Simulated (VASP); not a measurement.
# O2 in VASP: single point with LDA

Aim: the single point of O2 with LDA.

Everything below comes from runs of VASP 6.6.1. Logs are shortened: lines on timing, memory, paths and dates and some standing lists are left out, and cuts for length are marked.

### 1 The cell of the first run

The cell holds a molecule in a box, 2 atoms: a = 9.000 Å, b = 9.500 Å, c = 10.000 Å, α = 90.00°, β = 90.00°, γ = 90.00°.

### 2 Single point, LDA, collinear spin, ferromagnetic start

Input file INCAR:

```
ALGO = Normal ; EDIFF = 1E-6
ENCUT = 520 ; GGA = CA
GGA_COMPAT = F ; ISIF = 2
ISMEAR = 1 ; ISPIN = 2
LASPH = T ; LCHARG = F
LORBIT = 11 ; LREAL = F
LWAVE = F ; MAGMOM = 1 1
NBANDS = 17 ; NELM = 200
NELMDL = -8 ; PREC = Accurate
SIGMA = 0.02
```

Input file KPOINTS:

```
k-points
0
Gamma
  1 1 1
```

Input file POSCAR:

```
O
1.0
    9.0000000000      0.0000000000      0.0000000000
    0.0000000000      9.5000000000      0.0000000000
    0.0000000000      0.0000000000     10.0000000000
O
2
Direct
    0.5000000000      0.5000000000      0.4400088191
    0.5000000000      0.5000000000      0.5599911809
```

Potentials or basis: VASP PAW LDA potentials, release 64 (O).

On the command line:

```sh
$ cat potpaw_LDA.64/O/POTCAR > POTCAR
$ mpirun -np 1 vasp_gam > vasp.out
```

OUTCAR:

```text
EDIFF = 1E-6
   ENCUT = 520
   GGA = CA
   ISIF = 2
   ISMEAR = 1
   ISPIN = 2
   LASPH = T
   LORBIT = 11
   LREAL = F
   NELM = 200
   NELMDL = -8
   PREC = Accurate

 ion  position               nearest neighbor table
   1  0.500  0.500  0.440-   2 1.20
   2  0.500  0.500  0.560-   1 1.20

  LATTYP: Found a simple orthorhombic cell.
 ALAT       =     9.0000000000
 B/A-ratio  =     1.0555555556
 C/A-ratio  =     1.1111111111

  Lattice vectors:

 A1 = (   9.0000000000,   0.0000000000,   0.0000000000)
 A2 = (   0.0000000000,   9.5000000000,   0.0000000000)
 A3 = (   0.0000000000,   0.0000000000,  10.0000000000)

Analysis of symmetry for initial positions (statically):
=====================================================================
 Subroutine PRICEL returns:
 Original cell was already a primitive cell.

 Routine SETGRP: Setting up the symmetry group for a
 simple orthorhombic supercell.

 Subroutine GETGRP returns: Found  8 space group operations
 (whereof  8 operations were pure point group operations)
 out of a pool of  8 trial point group operations.

The static configuration has the point symmetry D_2h.

Analysis of symmetry for dynamics (positions and initial velocities):
=====================================================================
 Subroutine PRICEL returns:
 Original cell was already a primitive cell.

 Routine SETGRP: Setting up the symmetry group for a
 simple orthorhombic supercell.

 Subroutine GETGRP returns: Found  8 space group operations
 (whereof  8 operations were pure point group operations)
 out of a pool of  8 trial point group operations.

The dynamic configuration has the point symmetry D_2h.

Analysis of structural, dynamic, and magnetic symmetry:
=====================================================================
 Subroutine PRICEL returns:
 Original cell was already a primitive cell.

 Routine SETGRP: Setting up the symmetry group for a
 simple orthorhombic supercell.

 Subroutine GETGRP returns: Found  8 space group operations
 (whereof  8 operations were pure point group operations)
 out of a pool of  8 trial point group operations.

The overall configuration has the point symmetry D_2h.

 Subroutine INISYM returns: Found  8 space group operations
 (whereof  8 operations are pure point group operations),
 and found     1 'primitive' translations

----------------------------------------------------------------------------------------

                                     Primitive cell

  volume of cell :     855.0000

  direct lattice vectors                    reciprocal lattice vectors
     9.000000000  0.000000000  0.000000000     0.111111111  0.000000000  0.000000000
     0.000000000  9.500000000  0.000000000     0.000000000  0.105263158  0.000000000
     0.000000000  0.000000000 10.000000000     0.000000000  0.000000000  0.100000000

  length of vectors
     9.000000000  9.500000000 10.000000000     0.111111111  0.105263158  0.100000000

  position of ions in fractional coordinates (direct lattice)
     0.500000000  0.500000000  0.440008819
     0.500000000  0.500000000  0.559991181

  ion indices of the primitive-cell ions
   primitive index   ion index
                 1           1
                 2           2

----------------------------------------------------------------------------------------

 KPOINTS: k-points

Automatic generation of k-mesh.
 Grid dimensions read from file:
 generate k-points for:    1    1    1

 Generating k-lattice:

  Cartesian coordinates                     Fractional coordinates (reciprocal lattice)
     0.111111111  0.000000000  0.000000000     1.000000000  0.000000000  0.000000000
     0.000000000  0.105263158  0.000000000     0.000000000  1.000000000  0.000000000
     0.000000000  0.000000000  0.100000000     0.000000000  0.000000000  1.000000000

  Length of vectors
     0.111111111  0.105263158  0.100000000

  Shift w.r.t. Gamma in fractional coordinates (k-lattice)
     0.000000000  0.000000000  0.000000000

 Subroutine IBZKPT returns following result:
 ===========================================

 Found      1 irreducible k-points:

 Following reciprocal coordinates:
            Coordinates               Weight
  0.000000  0.000000  0.000000      1.000000
   k-points           NKPTS =      1   k-points in BZ     NKDIM =      1   number of bands    NBANDS=     17
   number of dos      NEDOS =    301   number of ions     NIONS =      2
   total plane-waves  NPLWV = 403200
   dimension x,y,z NGX =    70 NGY =   72 NGZ =   80
   dimension x,y,z NGXF=   140 NGYF=  144 NGZF=  160
   ions per type =               2
   NGX,Y,Z   is equivalent  to a cutoff of  12.93, 12.60, 13.30 a.u.
   NGXF,Y,Z  is equivalent  to a cutoff of  25.86, 25.20, 26.60 a.u.
 SYSTEM =  unknown system
   PREC   = accura    normal or accurate (medium, high low for compatibility)
   ISTART =      0    job   : 0-new  1-cont  2-samecut
   ICHARG =      2    charge: 1-file 2-atom 10-const
   ISPIN  =      2    spin polarized calculation?
   LNONCOLLINEAR =      F non collinear calculations
   LSORBIT =      F    spin-orbit coupling
   LASPH  =      T    aspherical Exc in radial PAW
   ENCUT  =  520.0 eV  38.22 Ry    6.18 a.u.  16.73 17.66 18.59*2*pi/ulx,y,z
   NELM   =    200;   NELMIN=  2; NELMDL= -8     # of ELM steps
   EDIFF  = 0.1E-05   stopping-criterion for ELM
   LREAL  =      F    real-space projection
   EDIFFG = 0.1E-04   stopping-criterion for IOM
   NSW    =      0    number of steps for IOM
   IBRION =     -1    ionic relax: 0-MD 1-quasi-New 2-CG
   NFREE  =      0    steps in history (QN), initial steepest desc. (CG)
   ISIF   =      2    stress and relaxation
   ISYM   =      2    0-nonsym 1-usesym 2-fastsym
   POTIM  = 0.5000    time-step for ionic-motion
   TEBEG  =    0.0;   TEEND  =   0.0 temperature during run
   PSTRESS=    0.0 pullay stress
   NELECT =      12.0000    total number of electrons
   NUPDOWN=      -1.0000    fix difference up-down
   EMIN   =  10.00;   EMAX   =-10.00  energy-range for DOS
   EFERMI =   0.00;   METHOD = LEGACY
   ISMEAR =     1;   SIGMA  =   0.02  broadening in eV -4-tet -1-fermi 0-gaus
   EFERMI_NEDOS =   21; number of points for ismear=-14 and -15
   IALGO  =     38    algorithm
   IMIX   =      4    mixing-type and parameters
     AMIX     =   0.40;   BMIX     =  1.00
     AMIX_MAG =   1.60;   BMIX_MAG =  1.00
  volume/ion in A,a.u.               =     427.50      2884.91
  Fermi-wavevector in a.u.,A,eV,Ry     =   0.394893  0.746240  2.121703  0.155941
  Thomas-Fermi vector in A             =   1.339966
   LORBIT       =     11    0 simple, 1 ext, 2 COOP (PROOUT), +10 PAW based schemes
   GGA     = CA    functional components
   LHFCALC =     F    Hartree Fock is set to
   AEXX    =    0.0000 exact exchange contribution
   IVDW    =     0    specifies the selected vdW correction
   LEPSILON=     F    determine dielectric tensor
   LRPA    =     F    only Hartree local field effects (RPA)
 spin polarized calculation
 Methfessel and Paxton  Order N= 1 SIGMA  =   0.02
  energy-cutoff  :      520.00
  volume of cell :      855.00
 maximum number of plane-waves:     11510
 NGX is ok and might be reduce to    70
   NGX = 33   NGY = 35   NGZ = 37

 number of electron      12.0000002 magnetization       2.0000000

 Free energy of the ion-electron system (eV)
  ---------------------------------------------------
  ext. energy  EPLUGINS =         0.00000000
  ---------------------------------------------------
  free energy    TOTEN  =       -10.45654975 eV

  energy without entropy =      -10.45770933  energy(sigma->0) =      -10.45693628

 E-fermi :  -6.6610     XC(G=0):  -0.6132

 val. band max:       -6.6778061560   @ k =   0.0000   0.0000   0.0000
 cond. band min:      -4.7127226077   @ k =   0.0000   0.0000   0.0000
 fundamental gap:      1.9650835484
 Fermi energy:        -6.6609725502

 spin component 1

 k-point     1 :       0.0000    0.0000    0.0000
  band No.  band energies     occupation
      1     -33.1504      1.00000
      2     -20.0288      1.00000
      3     -13.6463      1.00000
      4     -13.6463      1.00000
      5     -13.6302      1.00000
      6      -6.6778      1.00004
      7      -6.6778      0.99996
      8      -0.2255      0.00000
      9       1.0263      0.00000
     10       1.2912      0.00000
     11       1.3404      0.00000
     12       1.5027      0.00000
     13       1.5848      0.00000
     14       1.7639      0.00000
     15       2.5293      0.00000
     16       2.8961      0.00000
     17       2.9093      0.00000
 Fermi energy:        -6.6609725502

 spin component 2

 k-point     1 :       0.0000    0.0000    0.0000
  band No.  band energies     occupation
      1     -31.9330      1.00000
      2     -18.4091      1.00000
      3     -12.5341      1.00000
      4     -12.0008      1.00000
      5     -12.0007      1.00000
      6      -4.7127      0.00000
      7      -4.7127      0.00000
      8      -0.1797      0.00000
      9       1.1394      0.00000
     10       1.3251      0.00000
     11       1.3929      0.00000
     12       1.5609      0.00000
     13       1.6033      0.00000
     14       1.7890      0.00000
     15       2.7159      0.00000
     16       2.9477      0.00000
     17       2.9531      0.00000

------------------------ aborting loop because EDIFF is reached ----------------------------------------

  FORCE on cell =-STRESS in cart. coord.  units (eV):
  Direction    XX          YY          ZZ          XY          YZ          ZX
  --------------------------------------------------------------------------------------
  -------------------------------------------------------------------------------------
  Total       -0.0683861     -0.0684858      2.0594333      0.0000000      0.0000000      0.0000000
  in kB       -0.1281482     -0.1283351      3.8591547      0.0000000      0.0000000      0.0000000
  external PRESSURE =       1.2008905 kB  Pullay stress =       0.0000000 kB

 VOLUME and BASIS-vectors are now :
 -----------------------------------------------------------------------------
  energy-cutoff  :      520.00
  volume of cell :      855.00
      direct lattice vectors                 reciprocal lattice vectors
     9.000000000  0.000000000  0.000000000     0.111111111  0.000000000  0.000000000
     0.000000000  9.500000000  0.000000000     0.000000000  0.105263158  0.000000000
     0.000000000  0.000000000 10.000000000     0.000000000  0.000000000  0.100000000

 POSITION                                       TOTAL-FORCE (eV/Angst)
 -----------------------------------------------------------------------------------
      4.50000      4.75000      4.40009         0.000000      0.000000     -1.784910
      4.50000      4.75000      5.59991         0.000000      0.000000      1.784910
 -----------------------------------------------------------------------------------
    total drift:                                0.000000      0.000000     -0.000000

  FREE ENERGIE OF THE ION-ELECTRON SYSTEM (eV)
  ---------------------------------------------------
  free  energy   TOTEN  =       -10.4565497529 eV

  energy  without entropy=      -10.4577093342  energy(sigma->0) =      -10.45693628

 total charge

# of ion       s       p       d       tot
------------------------------------------
    1        1.602   3.322   0.000   4.924
    2        1.602   3.322   0.000   4.924
--------------------------------------------------
tot          3.205   6.643   0.000   9.848

 magnetization (x)

# of ion       s       p       d       tot
------------------------------------------
    1        0.008   0.795   0.000   0.803
    2        0.008   0.795   0.000   0.803
--------------------------------------------------
tot          0.016   1.590   0.000   1.606
```

Wall time 85 s (1 thread of Intel Xeon (Emerald Rapids), shared host); peak memory 0.65 GiB.

What came out:

```
Free energy                                           : -10.4565 eV
Largest force                                         : 1.785 eV/Å
Gap between the frontier levels                       : 1.97 eV
Net moment                                            : 2.00 μB per cell
Site moments                                          : O +0.80 μB
Valence electrons inside the program's atomic spheres : O 4.92
```

Forces in eV/Å, atoms in the order of the input:
```
O    0.000  0.000 -1.785
O    0.000  0.000  1.785
```

Levels at points of the mesh, in eV from the valence-band top:
Spin up:
| k point | band 4 | band 5 | band 6 | band 7 | band 8 | band 9 | band 10 | band 11 |
| --- | --- | --- | --- | --- | --- | --- | --- | --- |
| (0.00, 0.00, 0.00) | -6.97 | -6.95 | 0.00 | 0.00 | 6.45 | 7.70 | 7.97 | 8.02 |
Spin down:
| k point | band 1 | band 2 | band 3 | band 4 | band 5 | band 6 | band 7 | band 8 | band 9 | band 10 |
| --- | --- | --- | --- | --- | --- | --- | --- | --- | --- | --- |
| (0.00, 0.00, 0.00) | -25.26 | -11.73 | -5.86 | -5.32 | -5.32 | 1.97 | 1.97 | 6.50 | 7.82 | 8.00 |

Caveat: the standard files for N, O and F lose accuracy on very short bonds.
